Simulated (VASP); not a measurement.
# LiAlH4 (P4/mmm) in VASP: relaxation of cell and atoms with PBE

Aim: the relaxation of cell and atoms of LiAlH4 with PBE.

All numbers are computed with VASP 6.6.1; they aren't measurements. Logs are shortened: lines on timing, memory, paths and dates and some standing lists are left out, and cuts for length are marked.

### 1 The cell of the first run

Symmetry: P4/mmm, No. 123, tetragonal system. Conventional cell: a = 3.725 Å, b = 3.725 Å, c = 5.958 Å, α = 90.00°, β = 90.00°, γ = 90.00°. Within 3.8 Å of Li (site symmetry 4/mmm) lie 16 H at 2.85 to 3.51 Å and 4 Li at 3.73 Å. Within 2.5 Å of Al (site symmetry 4/mmm) lie 6 H at 1.86 to 1.88 Å. H (site symmetry 4mm) has 1 Al at 1.88 Å and 1 H at 2.19 Å within 2.5 Å. H (site symmetry mmm) has 2 Al at 1.86 Å within 2.5 Å.

### 2 Relaxation of cell and atoms, PBE

Input file INCAR:

```
PREC = Accurate
ENCUT = 600
EDIFF = 1E-6
ISMEAR = 0
SIGMA = 0.1
LREAL = F
LASPH = T
NELM = 100
ALGO = Normal
ISIF = 3
LWAVE = F
LCHARG = F
GGA = PE
IBRION = 2
NSW = 90
EDIFFG = -0.04
```

Input file KPOINTS:

```
regular mesh
0
Gamma
  6 6 4
```

Input file POSCAR:

```
LiAlH4
1.0
    3.7253268400      0.0000000000      0.0000000000
    0.0000000000      3.7253268400      0.0000000000
    0.0000000000      0.0000000000      5.9575571500
Li Al H
1 1 4
Direct
    0.5000000000      0.5000000000      0.5000000000
    0.0000000000      0.0000000000      0.0000000000
    0.0000000000      0.0000000000      0.6841862900
    0.5000000000      0.0000000000      0.0000000000
    0.0000000000      0.5000000000      0.0000000000
    0.0000000000      0.0000000000      0.3158137100
```

Potentials or basis: VASP PAW PBE potentials, release 64 (Li_sv, Al, H).

The run is started by

```console
cat potpaw_PBE.64/Li_sv/POTCAR potpaw_PBE.64/Al/POTCAR potpaw_PBE.64/H/POTCAR > POTCAR
mpirun -np 1 vasp_std > vasp.out
```

OUTCAR:

```text
PREC = Accurate
   ENCUT = 600
   EDIFF = 1E-6
   ISMEAR = 0
   LREAL = F
   LASPH = T
   NELM = 100
   ISIF = 3
   GGA = PE
   IBRION = 2
   NSW = 90
   EDIFFG = -0.04

 ion  position               nearest neighbor table
   1  0.500  0.500  0.500-
   2  0.000  0.000  0.000-   4 1.86   5 1.86   5 1.86   4 1.86   3 1.88   6 1.88
   3  0.000  0.000  0.684-   2 1.88
   4  0.500  0.000  0.000-   2 1.86   2 1.86
   5  0.000  0.500  0.000-   2 1.86   2 1.86
   6  0.000  0.000  0.316-   2 1.88

  LATTYP: Found a simple tetragonal cell.
 ALAT       =     3.7253268400
 C/A-ratio  =     1.5992038835

  Lattice vectors:

 A1 = (   3.7253268400,   0.0000000000,   0.0000000000)
 A2 = (   0.0000000000,   3.7253268400,   0.0000000000)
 A3 = (   0.0000000000,   0.0000000000,   5.9575571500)

Analysis of symmetry for initial positions (statically):
=====================================================================
 Subroutine PRICEL returns:
 Original cell was already a primitive cell.

 Routine SETGRP: Setting up the symmetry group for a
 simple tetragonal supercell.

 Subroutine GETGRP returns: Found 16 space group operations
 (whereof 16 operations were pure point group operations)
 out of a pool of 16 trial point group operations.

The static configuration has the point symmetry D_4h.

Analysis of symmetry for dynamics (positions and initial velocities):
=====================================================================
 Subroutine PRICEL returns:
 Original cell was already a primitive cell.

 Routine SETGRP: Setting up the symmetry group for a
 simple tetragonal supercell.

 Subroutine GETGRP returns: Found 16 space group operations
 (whereof 16 operations were pure point group operations)
 out of a pool of 16 trial point group operations.

The dynamic configuration has the point symmetry D_4h.

 Subroutine INISYM returns: Found 16 space group operations
 (whereof 16 operations are pure point group operations),
 and found     1 'primitive' translations

----------------------------------------------------------------------------------------

                                     Primitive cell

  volume of cell :      82.6793

  direct lattice vectors                    reciprocal lattice vectors
     3.725326840  0.000000000  0.000000000     0.268432823  0.000000000  0.000000000
     0.000000000  3.725326840  0.000000000     0.000000000  0.268432823  0.000000000
     0.000000000  0.000000000  5.957557150     0.000000000  0.000000000  0.167854034

  length of vectors
     3.725326840  3.725326840  5.957557150     0.268432823  0.268432823  0.167854034

  position of ions in fractional coordinates (direct lattice)
     0.500000000  0.500000000  0.500000000
     0.000000000  0.000000000  0.000000000
     0.000000000  0.000000000  0.684186290
     0.500000000  0.000000000  0.000000000
     0.000000000  0.500000000  0.000000000
     0.000000000  0.000000000  0.315813710

  ion indices of the primitive-cell ions
   primitive index   ion index
                 1           1
                 2           2
                 3           3
                 4           4
                 5           5
                 6           6

----------------------------------------------------------------------------------------

 KPOINTS: regular mesh

Automatic generation of k-mesh.
 Grid dimensions read from file:
 generate k-points for:    6    6    4

 Generating k-lattice:

  Cartesian coordinates                     Fractional coordinates (reciprocal lattice)
     0.044738804  0.000000000  0.000000000     0.166666667  0.000000000  0.000000000
     0.000000000  0.044738804  0.000000000     0.000000000  0.166666667  0.000000000
     0.000000000  0.000000000  0.041963508     0.000000000  0.000000000  0.250000000

  Length of vectors
     0.044738804  0.044738804  0.041963508

  Shift w.r.t. Gamma in fractional coordinates (k-lattice)
     0.000000000  0.000000000  0.000000000

 Subroutine IBZKPT returns following result:
 ===========================================

 Found     30 irreducible k-points:

 Following reciprocal coordinates:
            Coordinates               Weight
  0.000000  0.000000  0.000000      1.000000
  0.166667  0.000000  0.000000      4.000000
  0.333333  0.000000  0.000000      4.000000
  0.500000  0.000000  0.000000      2.000000
  0.166667  0.166667  0.000000      4.000000
  0.333333  0.166667  0.000000      8.000000
[... 16 lines left out ...]
  0.333333  0.000000  0.500000      4.000000
  0.500000  0.000000  0.500000      2.000000
 [... further k-points ...]
   k-points           NKPTS =     30   k-points in BZ     NKDIM =     30   number of bands    NBANDS=      9
   number of dos      NEDOS =    301   number of ions     NIONS =      6
   total plane-waves  NPLWV =  43200
   dimension x,y,z NGX =    30 NGY =   30 NGZ =   48
   dimension x,y,z NGXF=    60 NGYF=   60 NGZF=   96
   ions per type =               1   1   4
   NGX,Y,Z   is equivalent  to a cutoff of  13.39, 13.39, 13.39 a.u.
   NGXF,Y,Z  is equivalent  to a cutoff of  26.78, 26.78, 26.79 a.u.
 SYSTEM =  unknown system
   PREC   = accura    normal or accurate (medium, high low for compatibility)
   ISTART =      0    job   : 0-new  1-cont  2-samecut
   ICHARG =      2    charge: 1-file 2-atom 10-const
   ISPIN  =      1    spin polarized calculation?
   LNONCOLLINEAR =      F non collinear calculations
   LSORBIT =      F    spin-orbit coupling
   LASPH  =      T    aspherical Exc in radial PAW
   ENCUT  =  600.0 eV  44.10 Ry    6.64 a.u.   7.44  7.44 11.90*2*pi/ulx,y,z
   NELM   =    100;   NELMIN=  2; NELMDL= -5     # of ELM steps
   EDIFF  = 0.1E-05   stopping-criterion for ELM
   LREAL  =      F    real-space projection
   EDIFFG = -.4E-01   stopping-criterion for IOM
   NSW    =     90    number of steps for IOM
   IBRION =      2    ionic relax: 0-MD 1-quasi-New 2-CG
   NFREE  =      1    steps in history (QN), initial steepest desc. (CG)
   ISIF   =      3    stress and relaxation
   ISYM   =      2    0-nonsym 1-usesym 2-fastsym
   POTIM  = 0.5000    time-step for ionic-motion
   TEBEG  =    0.0;   TEEND  =   0.0 temperature during run
   PSTRESS=    0.0 pullay stress
   NELECT =      10.0000    total number of electrons
   NUPDOWN=      -1.0000    fix difference up-down
   EMIN   =  10.00;   EMAX   =-10.00  energy-range for DOS
   EFERMI =   0.00;   METHOD = LEGACY
   ISMEAR =     0;   SIGMA  =   0.10  broadening in eV -4-tet -1-fermi 0-gaus
   EFERMI_NEDOS =   21; number of points for ismear=-14 and -15
   IALGO  =     38    algorithm
   IMIX   =      4    mixing-type and parameters
     AMIX     =   0.40;   BMIX     =  1.00
     AMIX_MAG =   1.60;   BMIX_MAG =  1.00
  volume/ion in A,a.u.               =      13.78        92.99
  Fermi-wavevector in a.u.,A,eV,Ry     =   0.809610  1.529941  8.918187  0.655468
  Thomas-Fermi vector in A             =   1.918633
   LORBIT       =      0    0 simple, 1 ext, 2 COOP (PROOUT), +10 PAW based schemes
   GGA     = PE    functional components
   LHFCALC =     F    Hartree Fock is set to
   AEXX    =    0.0000 exact exchange contribution
   IVDW    =     0    specifies the selected vdW correction
   LEPSILON=     F    determine dielectric tensor
   LRPA    =     F    only Hartree local field effects (RPA)
 conjugate gradient relaxation of ions
 non-spin polarized calculation
 Gauss-broadening in eV      SIGMA  =   0.10
  energy-cutoff  :      600.00
  volume of cell :       82.68
 maximum number of plane-waves:      2792
 NGX is ok and might be reduce to    30
   NGX = 15   NGY = 15   NGZ = 23

--------------------------------------- Ionic step        1  -------------------------------------------

 number of electron      10.0000011 magnetization

 Free energy of the ion-electron system (eV)
  ---------------------------------------------------
  ext. energy  EPLUGINS =         0.00000000
  ---------------------------------------------------
  free energy    TOTEN  =       -18.49710104 eV

  energy without entropy =      -18.49710104  energy(sigma->0) =      -18.49710104

------------------------ aborting loop because EDIFF is reached ----------------------------------------

  FORCE on cell =-STRESS in cart. coord.  units (eV):
  Direction    XX          YY          ZZ          XY          YZ          ZX
  --------------------------------------------------------------------------------------
  -------------------------------------------------------------------------------------
  Total       -4.2502800     -4.2502800     -3.7801224      0.0000000     -0.0000000      0.0000000
  in kB      -82.3628079    -82.3628079    -73.2519960      0.0000000     -0.0000000      0.0000000
  external PRESSURE =     -79.3258706 kB  Pullay stress =       0.0000000 kB
[... 101 lines left out ...]
  FREE ENERGIE OF THE ION-ELECTRON SYSTEM (eV)
  ---------------------------------------------------
  free  energy   TOTEN  =       -19.0815124169 eV

  energy  without entropy=      -19.0815124169  energy(sigma->0) =      -19.08151242

[... ionic steps 4 to 7 ...]

--------------------------------------- Ionic step        8  -------------------------------------------

 number of electron       9.9999995 magnetization

------------------------ aborting loop because EDIFF is reached ----------------------------------------

  FORCE on cell =-STRESS in cart. coord.  units (eV):
  Direction    XX          YY          ZZ          XY          YZ          ZX
  --------------------------------------------------------------------------------------
  -------------------------------------------------------------------------------------
  Total        0.0017186      0.0017186      0.2049939      0.0000000     -0.0000000      0.0000000
  in kB        0.0436795      0.0436795      5.2101997      0.0000000     -0.0000000      0.0000000
  external PRESSURE =       1.7658529 kB  Pullay stress =       0.0000000 kB
[... 65 lines left out ...]
  energy  without entropy=      -19.1700761620  energy(sigma->0) =      -19.17007616

--------------------------------------- Ionic step       10  -------------------------------------------

 number of electron       9.9999992 magnetization

 Free energy of the ion-electron system (eV)
  ---------------------------------------------------
  ext. energy  EPLUGINS =         0.00000000
  ---------------------------------------------------
  free energy    TOTEN  =       -19.17098083 eV

  energy without entropy =      -19.17098083  energy(sigma->0) =      -19.17098083

 E-fermi :   1.4618     XC(G=0):  -7.6643

 val. band max:        0.9945991878   @ k =   0.5000   0.0000   0.5000
 cond. band min:       2.8230205854   @ k =   0.5000   0.0000   0.5000
 fundamental gap:      1.8284213976
 Fermi energy:         1.4618258968

 k-point     1 :       0.0000    0.0000    0.0000
  band No.  band energies     occupation
      1     -46.6263      2.00000
      2      -7.9519      2.00000
      3      -2.6236      2.00000
      4      -2.0407      2.00000
      5       0.1652      2.00000
      6       6.4262      0.00000
      7       6.5910      0.00000
      8       6.5910      0.00000
      9       8.6117      0.00000
[... 265 lines left out ...]
 k-point    24 :       0.5000    0.0000    0.5000
  band No.  band energies     occupation
      1     -46.6244      2.00000
      2      -5.5689      2.00000
      3      -4.0741      2.00000
      4      -3.0213      2.00000
      5       0.9946      2.00000
      6       2.8230      0.00000
      7       6.3575      0.00000
      8       6.7630      0.00000
      9       8.5120      0.00000

 [... further k-points ...]

------------------------ aborting loop because EDIFF is reached ----------------------------------------

  FORCE on cell =-STRESS in cart. coord.  units (eV):
  Direction    XX          YY          ZZ          XY          YZ          ZX
  --------------------------------------------------------------------------------------
  -------------------------------------------------------------------------------------
  Total       -0.0536213     -0.0536213     -0.0038067      0.0000000      0.0000000      0.0000000
  in kB       -1.3478226     -1.3478226     -0.0956853      0.0000000      0.0000000      0.0000000
  external PRESSURE =      -0.9304435 kB  Pullay stress =       0.0000000 kB
[... 21 lines left out ...]
  FREE ENERGIE OF THE ION-ELECTRON SYSTEM (eV)
  ---------------------------------------------------
  free  energy   TOTEN  =       -19.1709808339 eV

  energy  without entropy=      -19.1709808339  energy(sigma->0) =      -19.17098083

 reached required accuracy - stopping structural energy minimisation
```

Run time: 67 s. Hardware: 1 thread of AMD EPYC 9R45 (Zen 5), shared host; peak memory 0.19 GiB.

What came out:

| Item | Value |
| --- | --- |
| Free energy | -19.1710 eV |
| Relaxed volume | 10.62 Å³/atom |
| Relaxed cell | a = 3.325 Å, b = 3.325 Å, c = 5.764 Å, α = 90.00°, β = 90.00°, γ = 90.00° |
| Space group after relaxing (to 0.1 Å) | P4/mmm (No. 123) |
| Energy gained by relaxing | 112.3 meV/atom |
| Ionic steps | 10 |
| Pressure after relaxing | -0.1 GPa |
| Largest force after relaxing | 0.013 eV/Å |
| Band gap on the k mesh | 1.83 eV |

Forces in eV/Å, atoms in the order of the input:
```
Li   0.000  0.000  0.000
Al   0.000  0.000  0.000
H    0.000  0.000  0.013
H    0.000  0.000  0.000
H    0.000  0.000  0.000
H    0.000  0.000 -0.013
```

The path:
```tsv
step	energy change (eV)	largest force (eV/Å)	pressure (GPa)	volume (Å³)
1	0.0000	0.9441	-7.93	82.68
2	-0.4030	0.4433	-5.49	74.78
3	-0.5844	0.3045	-1.57	67.51
4	-0.5883	0.4665	-0.69	66.30
5	-0.6470	0.2125	-0.31	64.59
6	-0.6704	0.0186	0.34	62.81
7	-0.6706	0.0360	0.40	62.67
8	-0.6720	0.0499	0.18	63.04
9	-0.6730	0.0733	-0.23	63.70
10	-0.6739	0.0132	-0.09	63.74
```

Final structure:
```
Li Al H
1.0
     3.32543    0.00000    0.00000
     0.00000    3.32543    0.00000
     0.00000    0.00000    5.76393
Li Al H
1 1 4
Direct
  0.50000 0.50000 0.50000
  0.00000 0.00000 0.00000
  0.00000 0.00000 0.69651
  0.50000 0.00000 0.00000
  0.00000 0.50000 0.00000
  0.00000 0.00000 0.30349
```

Caveat: the cutoff is under 1.25 times the usual one of these potentials, so pressure, stress and relaxed cells hold a basis-set (Pulay) error; the volume moved by over 15 % at a fixed basis, so the end points are rough. A k mesh can miss the band edges.
